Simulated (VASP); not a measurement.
These are PBEsol GGA with spin-orbit coupling, VASP's PBE PAW potentials (set 64) (plane waves; VASP) values and carry that method's errors.

VASP ran on this input.

### POSCAR
```
Au
18.9878990
  0.1513335785   0.0000000003   0.0000000000
 -0.0756668151   0.1310587585   0.0000000000
  0.0000000000   0.0000000000   0.5000000110
Au
4
Cartesian
  0.0000000000   0.0000000000   0.0000000000
  0.0000000000   0.0000000000   0.2500000055
 -0.0000000929   0.0873725494   0.1250000028
  0.0756668563   0.0436862093   0.3750000083
```

### INCAR
```
# general
SYSTEM     = Au
PREC       = Accurate
ENCUT      = 400
LREAL      = F
LASPH      = T

# electronic loop
EDIFF      = 1E-6
NELM       = 100
ALGO       = Normal
LMAXMIX    = 6

# smearing
ISMEAR     = 0
SIGMA      = 0.05

# functional
GGA        = PS
GGA_COMPAT = F

# spin
MAGMOM     = 0 0 0 0 0 0 0 0 0 0 0 0
LSORBIT    = T

# output
LWAVE      = F
LCHARG     = F
```

File KPOINTS_OPT:
```
k-points along high-symmetry lines
5
Line-mode
Reciprocal
  0.000000   0.000000   0.000000 ! GAMMA
  0.500000   0.000000   0.000000 ! M

  0.500000   0.000000   0.000000 ! M
  0.333333   0.333333   0.000000 ! K

  0.333333   0.333333   0.000000 ! K
  0.000000   0.000000   0.000000 ! GAMMA

  0.000000   0.000000   0.000000 ! GAMMA
  0.000000   0.000000   0.500000 ! A

  0.000000   0.000000   0.500000 ! A
  0.500000   0.000000   0.500000 ! L

  0.500000   0.000000   0.500000 ! L
  0.333333   0.333333   0.500000 ! H

  0.333333   0.333333   0.500000 ! H
  0.000000   0.000000   0.500000 ! A

  0.500000   0.000000   0.500000 ! L
  0.500000   0.000000   0.000000 ! M

  0.333333   0.333333   0.500000 ! H
  0.333333   0.333333   0.000000 ! K
```

KPOINTS:
```
Automatic
0
gamma
11 11 3
0 0 0
```

POTCAR, in this order: Au (PBE.64 set). Program: vasp_ncl.

What VASP printed:

File OSZICAR:
```
       N       E                     dE             d eps       ncg     rms          rms(c)
DAV:   1     0.262164368479E+03    0.26216E+03   -0.19590E+04  3368   0.133E+03
DAV:   2    -0.948515341336E+01   -0.27165E+03   -0.25960E+03  3636   0.324E+02
DAV:   3    -0.182281679738E+02   -0.87430E+01   -0.85566E+01  3680   0.556E+01
DAV:   4    -0.183437107033E+02   -0.11554E+00   -0.11506E+00  3580   0.603E+00
DAV:   5    -0.183454981989E+02   -0.17875E-02   -0.17869E-02  3564   0.712E-01    0.223E+01
DAV:   6    -0.169820834225E+02    0.13634E+01   -0.35339E+00  3452   0.143E+01    0.136E+01
DAV:   7    -0.168831965454E+02    0.98887E-01   -0.51229E-01  3536   0.513E+00    0.538E+00
DAV:   8    -0.168718025388E+02    0.11394E-01   -0.16077E-02  3476   0.893E-01    0.179E+00
DAV:   9    -0.168683640206E+02    0.34385E-02   -0.15215E-02  3448   0.935E-01    0.234E-01
DAV:  10    -0.168683856126E+02   -0.21592E-04   -0.13231E-04  3516   0.837E-02    0.536E-02
DAV:  11    -0.168683904416E+02   -0.48289E-05   -0.37715E-06  3444   0.252E-02    0.321E-02
DAV:  12    -0.168683915131E+02   -0.10715E-05   -0.67651E-07  1984   0.739E-03    0.177E-03
DAV:  13    -0.168683914815E+02    0.31647E-07   -0.73225E-08  1780   0.258E-03
   1 F= -.16868391E+02 E0= -.16867748E+02  d E =-.128719E-02  mag=     0.0000     0.0000     0.0000
       N       E                     dE             ncg
       N       E                     dE             ncg
```

File OUTCAR:
```
------------------------ aborting loop because EDIFF is reached ----------------------------------------
  FORCE on cell =-STRESS in cart. coord.  units (eV):
  Direction    XX          YY          ZZ          XY          YZ          ZX
  --------------------------------------------------------------------------------------
  Total       -0.5315471     -0.5315474     -0.4642553      0.0000001      0.0000000      0.0000000
  in kB      -12.5444108    -12.5444175    -10.9563352      0.0000025      0.0000000      0.0000000
  external PRESSURE =     -12.0150545 kB  Pullay stress =       0.0000000 kB
  volume of cell :       67.89
      direct lattice vectors                 reciprocal lattice vectors
     2.873506705  0.000000005  0.000000000     0.348006844  0.200921860  0.000000000
    -1.436753843  2.488530469  0.000000000    -0.000000001  0.401843583  0.000000000
     0.000000000  0.000000000  9.493949709     0.000000000  0.000000000  0.105330240
 POSITION                                       TOTAL-FORCE (eV/Angst)
 -----------------------------------------------------------------------------------
      0.00000      0.00000      0.00000        -0.000000     -0.000000      0.000000
      0.00000      0.00000      4.74697        -0.000000     -0.000000      0.000000
     -0.00000      1.65902      2.37349         0.000000      0.000000     -0.000000
      1.43675      0.82951      7.12046        -0.000000      0.000000     -0.000000
 -----------------------------------------------------------------------------------
    total drift:                                0.000000     -0.000000      0.000000
  FREE ENERGIE OF THE ION-ELECTRON SYSTEM (eV)
  ---------------------------------------------------
  free  energy   TOTEN  =       -16.8683914815 eV

  energy  without entropy=      -16.8671042914  energy(sigma->0) =      -16.86774789

 Ion:    1  E_soc:     -0.5931080

 Ion:    2  E_soc:     -0.5931080

 Ion:    3  E_soc:     -0.5957850

 Ion:    4  E_soc:     -0.5957850
```
(Selected blocks of OUTCAR.)

File OUTCAR:
```
 val. band max:        9.3890839987   @ k =   0.2727   0.1818   0.0000

 cond. band min:       9.4892276822   @ k =   0.1818   0.1818   0.3333


 Fermi energy:         9.4348538425

 k-point     1 :       0.0000    0.0000    0.0000
  band No.  band energies     occupation
      1      -0.6199      1.00000
      2      -0.6199      1.00000
      3       1.1266      1.00000
      4       1.1266      1.00000
      5       1.1293      1.00000
      6       1.1293      1.00000
      7       1.8420      1.00000
      8       1.8420      1.00000
      9       3.9230      1.00000
     10       3.9230      1.00000
     11       3.9691      1.00000
     12       3.9691      1.00000
     13       4.0186      1.00000
     14       4.0186      1.00000
     15       4.1079      1.00000
     16       4.1079      1.00000
     17       4.1226      1.00000
     18       4.1226      1.00000
     19       4.1505      1.00000
     20       4.1505      1.00000
     21       4.1507      1.00000
     22       4.1507      1.00000
     23       5.1396      1.00000
     24       5.1396      1.00000
     25       5.1500      1.00000
     26       5.1500      1.00000
     27       5.4804      1.00000
     28       5.4804      1.00000
     29       5.5196      1.00000
     30       5.5196      1.00000
     31       6.0075      1.00000
     32       6.0075      1.00000
     33       6.2590      1.00000
     34       6.2590      1.00000
     35       6.3007      1.00000
     36       6.3007      1.00000
     37       6.6860      1.00000
     38       6.6860      1.00000
     39       6.8348      1.00000
     40       6.8348      1.00000
     41       6.9441      1.00000
     42       6.9441      1.00000
     43       7.0329      1.00000
     44       7.0329      1.00000
     45       7.6852      1.00000
     46       7.6852      1.00000
     47       8.1207      1.00000
     48       8.1207      1.00000
     49      12.2937      0.00000
     50      12.2937      0.00000
     51      20.0970      0.00000
...
```

The structure was generated: Au was put into the dhcp type (P6_3/mmc), which need not be its known phase. It was relaxed first, though a pressure of about -12 kB remains in this run. It is a metal: the space between the printed "val. band max" and "cond. band min" comes from the coarse k-mesh and is no band gap.
